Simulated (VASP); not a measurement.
Wanted: the native input for a VASP 6.6.1 run.

- Task: single point
- Functional: PBE
- Potentials or basis: VASP PAW PBE potentials, release 64 (Y_sv, P, Pd)
- Cutoff: 520 eV
- k mesh: 7 × 7 × 7
- Occupations: fermi-dirac, width 0.05 eV
- Spin: no spin polarisation
- Further INCAR settings: ALGO = Normal; EDIFF = 1e-07; NBANDS = 31

The structure of YPPd3 lies in POSCAR:

```
YPPd3
1.0
    4.1504715800      0.0000000000      0.0000000000
    0.0000000000      4.1504715800      0.0000000000
    0.0000000000      0.0000000000      4.1504715800
Y P Pd
1 1 3
Direct
    0.0000000000      0.0000000000      0.0000000000
    0.5000000000      0.5000000000      0.5000000000
    0.5000000000      0.5000000000      0.0000000000
    0.5000000000      0.0000000000      0.5000000000
    0.0000000000      0.5000000000      0.5000000000
```

The cell was built by a generator and needn't be a form met in nature.

These files were run (other wordings do the same):

INCAR

```
SYSTEM = YPPd3
  PREC = Accurate
  ENCUT = 520
  EDIFF = 1E-7
  ISMEAR = -1
  SIGMA = 0.05
  LREAL = .False.
  LASPH = .True.
  NELM = 60
  ALGO = Normal
  ISIF = 2
  LWAVE = .False.
  LCHARG = .False.
  GGA = PE
  NBANDS = 31
```

KPOINTS

```
regular mesh
0
Gamma
  7 7 7
  0 0 0
```

Potentials or basis: VASP PAW PBE potentials, release 64 (Y_sv, P, Pd).

Run with:

```bash
$ cat potpaw_PBE.64/Y_sv/POTCAR potpaw_PBE.64/P/POTCAR potpaw_PBE.64/Pd/POTCAR > POTCAR
$ mpirun -np 1 vasp_std > vasp.out
```

Results of the run:

```yaml
Pressure: 68.7 GPa
Band_gap_on_the_k_mesh: none (metal or under the smearing width)
```

Caveat: the pressure on the cell as given is tens of GPa.

It took 48 s on 1 thread of Intel(R) Xeon(R) Platinum 8259CL CPU @ 2.50GHz (Skylake/Cascade Lake), with other jobs on the host, peak memory 0.21 GiB.
